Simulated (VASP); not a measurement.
A convergence study with VASP on CaF2 (fluorite): one setting is varied, all else stays as given below, so the limit is that of these other settings. The cell's lengths are 1 % over those of the tabulated start and one atom is moved, so it is off equilibrium.

```yaml
crystal:
  lattice:
    - [0.00000, 2.75730, 2.75730]
    - [2.75730, 0.00000, 2.75730]
    - [2.75730, 2.75730, 0.00000]
  atoms:
    - { symbol: Ca, position: [0.00000, 0.00000, 0.00000] }
    - { symbol: F, position: [0.25000, 0.25000, 0.25000] }
    - { symbol: F, position: [0.73901, 0.76099, 0.76099] }
```

The numbers are results of PBE GGA, VASP's PBE PAW potentials (set 64) (plane waves; VASP), not measurements. The tightest run used: 1000 eV cut-off, 8×8×8 Γ-centred mesh, Gaussian smearing of 0.050 eV, potentials Ca_sv F.

Gaps are read on the run's mesh, which can miss a band edge.

### Question
The settings run are ENCUT = 250; ENCUT = 300; ENCUT = 350; ENCUT = 400; ENCUT = 450; ENCUT = 500; ENCUT = 550; ENCUT = 600; ENCUT = 650; ENCUT = 700; ENCUT = 750; ENCUT = 800; ENCUT = 850; ENCUT = 1000. From which on does the stress (every component) stay within 0.5 GPa of the tightest run?

### Answer
From ENCUT = 500 on: it is off by 0.44 there and by no more than 0.5 in any finer run, while ENCUT = 450 is off by 2.33.
```json
[
 {"setting": "ENCUT = 250", "E (eV/atom)": "-5.9820", "pressure (GPa)": "-132.99", "largest force (eV/Å)": "0.322", "gap on the mesh (eV)": "7.529", "plane waves": "388", "difference judged (GPa)": "133.39"},
 {"setting": "ENCUT = 300", "E (eV/atom)": "-5.8816", "pressure (GPa)": "-60.94", "largest force (eV/Å)": "0.206", "gap on the mesh (eV)": "7.153", "plane waves": "531", "difference judged (GPa)": "61.34"},
 {"setting": "ENCUT = 350", "E (eV/atom)": "-5.8125", "pressure (GPa)": "-24.60", "largest force (eV/Å)": "0.269", "gap on the mesh (eV)": "7.183", "plane waves": "636", "difference judged (GPa)": "24.99"},
 {"setting": "ENCUT = 400", "E (eV/atom)": "-5.7927", "pressure (GPa)": "-8.18", "largest force (eV/Å)": "0.269", "gap on the mesh (eV)": "7.127", "plane waves": "778", "difference judged (GPa)": "8.58"},
 {"setting": "ENCUT = 450", "E (eV/atom)": "-5.7805", "pressure (GPa)": "-1.94", "largest force (eV/Å)": "0.260", "gap on the mesh (eV)": "7.106", "plane waves": "934", "difference judged (GPa)": "2.33"},
 {"setting": "ENCUT = 500", "E (eV/atom)": "-5.7776", "pressure (GPa)": "-0.05", "largest force (eV/Å)": "0.261", "gap on the mesh (eV)": "7.099", "plane waves": "1090", "difference judged (GPa)": "0.44"},
 {"setting": "ENCUT = 550", "E (eV/atom)": "-5.7778", "pressure (GPa)": "0.18", "largest force (eV/Å)": "0.260", "gap on the mesh (eV)": "7.099", "plane waves": "1249", "difference judged (GPa)": "0.20"},
 {"setting": "ENCUT = 600", "E (eV/atom)": "-5.7790", "pressure (GPa)": "0.04", "largest force (eV/Å)": "0.260", "gap on the mesh (eV)": "7.101", "plane waves": "1424", "difference judged (GPa)": "0.35"},
 {"setting": "ENCUT = 650", "E (eV/atom)": "-5.7799", "pressure (GPa)": "-0.05", "largest force (eV/Å)": "0.259", "gap on the mesh (eV)": "7.102", "plane waves": "1604", "difference judged (GPa)": "0.44"},
 {"setting": "ENCUT = 700", "E (eV/atom)": "-5.7807", "pressure (GPa)": "-0.01", "largest force (eV/Å)": "0.259", "gap on the mesh (eV)": "7.103", "plane waves": "1807", "difference judged (GPa)": "0.40"},
 {"setting": "ENCUT = 750", "E (eV/atom)": "-5.7811", "pressure (GPa)": "0.11", "largest force (eV/Å)": "0.259", "gap on the mesh (eV)": "7.104", "plane waves": "1972", "difference judged (GPa)": "0.28"},
 {"setting": "ENCUT = 800", "E (eV/atom)": "-5.7813", "pressure (GPa)": "0.24", "largest force (eV/Å)": "0.259", "gap on the mesh (eV)": "7.104", "plane waves": "2180", "difference judged (GPa)": "0.15"},
 {"setting": "ENCUT = 850", "E (eV/atom)": "-5.7813", "pressure (GPa)": "0.33", "largest force (eV/Å)": "0.260", "gap on the mesh (eV)": "7.104", "plane waves": "2397", "difference judged (GPa)": "0.06"},
 {"setting": "ENCUT = 1000", "E (eV/atom)": "-5.7813", "pressure (GPa)": "0.39", "largest force (eV/Å)": "0.260", "gap on the mesh (eV)": "7.104", "plane waves": "3032", "difference judged (GPa)": "0.00"}
]
```

The compound is CaF2 in the fluorite structure. The cell was not relaxed at this level, atoms are displaced from their ideal sites.
